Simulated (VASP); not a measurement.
Level of theory: PBE0 hybrid, VASP's PBE PAW potentials (set 64) (plane waves; VASP).

A VASP calculation is set up with these files.

POSCAR:
```
SnSe
1.0
 11.3798470000   0.0000000000   0.0000000000
  0.0000000000   4.0255690000   0.0000000000
  0.0000000000   0.0000000000   4.5862080000
Sn Se
4 4
Cartesian
  7.0417355251   3.0191767500   1.7269366224
  4.3381114749   1.0063922500   2.8592713776
 10.0280349749   1.0063922500   4.0200406224
  1.3518120251   3.0191767500   0.5661673776
  1.6904762718   1.0063922500   2.3352053894
  9.6893707282   3.0191767500   2.2510026106
  3.9994472281   3.0191767500   0.0421013894
  7.3803997718   1.0063922500   4.5441066106
```

**INCAR**
```
# general
SYSTEM    =  SnSe
PREC      =  Accurate
ENCUT     =  300
LREAL     =  .FALSE.
LASPH     =  .TRUE.
ISYM      =  3

# electronic loop
EDIFF     =  1E-04
NELM      =  100
ALGO      =  Normal
LMAXMIX   =  4

# smearing
ISMEAR    =  0
SIGMA     =  0.01

# functional
GGA       =  PE
LHFCALC   =  .TRUE.
AEXX      =  0.25
HFRCUT    =  -1
PRECFOCK  =  Fast

# ions
ISIF      =  2

# output
LWAVE     =  .FALSE.
LCHARG    =  .FALSE.
```

**KPOINTS**
```
Automatic
0
G
1 3 3
0.5 0.5 0.5
```

POTCAR, in this order: Sn_d Se (PBE.64 set). Program: vasp_std.

The resulting files:

**OUTCAR**
```
 ion  position               nearest neighbor table
   1  0.619  0.750  0.377-   6 2.70   8 2.70   8 2.70   2 3.56   2 3.56
   2  0.381  0.250  0.623-   5 2.70   7 2.70   7 2.70   1 3.56   1 3.56
   3  0.881  0.250  0.877-   8 2.70   6 2.70   6 2.70   4 3.56   4 3.56
   4  0.119  0.750  0.123-   7 2.70   5 2.70   5 2.70   3 3.56   3 3.56
   5  0.149  0.250  0.509-   2 2.70   4 2.70   4 2.70
   6  0.851  0.750  0.491-   1 2.70   3 2.70   3 2.70
   7  0.351  0.750  0.009-   4 2.70   2 2.70   2 2.70
   8  0.649  0.250  0.991-   3 2.70   1 2.70   1 2.70
  LATTYP: Found a simple orthorhombic cell.
 ALAT       =     4.0255690000
 B/A-ratio  =     1.1392695045
 C/A-ratio  =     2.8268915525
 Subroutine PRICEL returns:
 Original cell was already a primitive cell.
 Subroutine GETGRP returns: Found  8 space group operations
The static configuration has the point symmetry S_2 .
 The point group associated with its full space group is D_2h.
The dynamic configuration has the point symmetry S_2 .
 Subroutine INISYM returns: Found  8 space group operations
 Subroutine IBZKPT returns following result:
 Found      4 irreducible k-points:

 Following reciprocal coordinates:
            Coordinates               Weight
  0.500000  0.166667  0.166667      4.000000
  0.500000  0.500000  0.166667      2.000000
  0.500000  0.166667  0.500000      2.000000
  0.500000  0.500000  0.500000      1.000000
 Subroutine IBZKPT_HF returns following result:
   k-points           NKPTS =      4   k-points in BZ     NKDIM =      9   number of bands    NBANDS=     48
   number of dos      NEDOS =    301   number of ions     NIONS =      8
   total plane-waves  NPLWV =  43008
   dimension x,y,z NGX =    64 NGY =   24 NGZ =   28
   dimension x,y,z NGXF=   128 NGYF=   48 NGZF=   56
   ions per type =               4   4
   PREC   = accura    normal or accurate (medium, high low for compatibility)
   ISTART =      0    job   : 0-new  1-cont  2-samecut
   ICHARG =      2    charge: 1-file 2-atom 10-const
   ISPIN  =      1    spin polarized calculation?
...
```

### OSZICAR
```
       N       E                     dE             d eps       ncg     rms          rms(c)
DAV:   1    -0.583880766571E+04   -0.58388E+04   -0.29526E+04   424   0.165E+03
DAV:   2    -0.648991711054E+04   -0.65111E+03   -0.63106E+03   408   0.491E+02
DAV:   3    -0.659527983668E+04   -0.10536E+03   -0.10235E+03   472   0.167E+02
DAV:   4    -0.660021758311E+04   -0.49377E+01   -0.49126E+01   448   0.382E+01
DAV:   5    -0.442962580108E+02    0.65559E+04   -0.33882E+01   464   0.530E+01    0.939E+00
DAV:   6    -0.436859327583E+02    0.61033E+00   -0.31676E+00   448   0.107E+01    0.640E+00
DAV:   7    -0.437619800186E+02   -0.76047E-01   -0.11596E+00   512   0.376E+00    0.433E+00
DAV:   8    -0.437775964900E+02   -0.15616E-01   -0.75494E-02   488   0.116E+00    0.257E+00
DAV:   9    -0.437610578537E+02    0.16539E-01   -0.16186E-02   496   0.632E-01    0.139E+00
DAV:  10    -0.437581740741E+02    0.28838E-02   -0.12208E-02   432   0.378E-01    0.696E-01
DAV:  11    -0.437580403086E+02    0.13377E-03   -0.18235E-03   352   0.171E-01    0.363E-01
DAV:  12    -0.437577952746E+02    0.24503E-03   -0.19092E-04   272   0.842E-02    0.207E-01
DAV:  13    -0.437577076479E+02    0.87627E-04   -0.14597E-04   248   0.616E-02
   1 F= -.43757708E+02 E0= -.43757708E+02  d E =-.463947E-26
```

File OUTCAR:
```
------------------------ aborting loop because EDIFF is reached ----------------------------------------
  FORCE on cell =-STRESS in cart. coord.  units (eV):
  Direction    XX          YY          ZZ          XY          YZ          ZX
  --------------------------------------------------------------------------------------
  Total        3.0150738      2.8007505      4.8530591      0.0000000      0.0000000      0.0000000
  in kB       22.9927588     21.3583434     37.0091167      0.0000000      0.0000000      0.0000000
  external PRESSURE =      27.1200730 kB  Pullay stress =       0.0000000 kB
  volume of cell :      210.10
      direct lattice vectors                 reciprocal lattice vectors
    11.379847000  0.000000000  0.000000000     0.087874644  0.000000000  0.000000000
     0.000000000  4.025569000  0.000000000     0.000000000  0.248412088  0.000000000
     0.000000000  0.000000000  4.586208000     0.000000000  0.000000000  0.218045060
 POSITION                                       TOTAL-FORCE (eV/Angst)
 -----------------------------------------------------------------------------------
      7.04174      3.01918      1.72694        -0.502791     -0.000000      0.374942
      4.33811      1.00639      2.85927         0.502791      0.000000     -0.374942
     10.02803      1.00639      4.02004         0.502791      0.000000      0.374942
      1.35181      3.01918      0.56617        -0.502791     -0.000000     -0.374942
      1.69048      1.00639      2.33521        -0.408158     -0.000000      0.502763
      9.68937      3.01918      2.25100         0.408158     -0.000000     -0.502763
      3.99945      3.01918      0.04210         0.408158     -0.000000      0.502763
      7.38040      1.00639      4.54411        -0.408158     -0.000000     -0.502763
 -----------------------------------------------------------------------------------
    total drift:                                0.000102      0.000118     -0.000177
  FREE ENERGIE OF THE ION-ELECTRON SYSTEM (eV)
  ---------------------------------------------------
  free  energy   TOTEN  =       -43.7577076479 eV

  energy  without entropy=      -43.7577076479  energy(sigma->0) =      -43.75770765

  exchange ACFDT corr.  =         0.00000000  see jH, gK, PRB 81, 115126
```
(Selected blocks of OUTCAR.)

At this cut-off the stress carries a Pulay error, which pulls relaxed volumes low.

The structure is a computed database's SnSe entry (Pnma) with its cell scaled, so it isn't the equilibrium geometry; how it stands against other phases isn't given here. Neither the cell nor the atoms were relaxed at this level, and the sizeable forces and stress belong to this geometry. The k-mesh is coarse (spacing up to 0.55 per Å, 2π included), so the numbers may not be converged in it. The run is one of a series of settings (EDIFF = 1E-04 against the base run), some of them coarse on purpose.
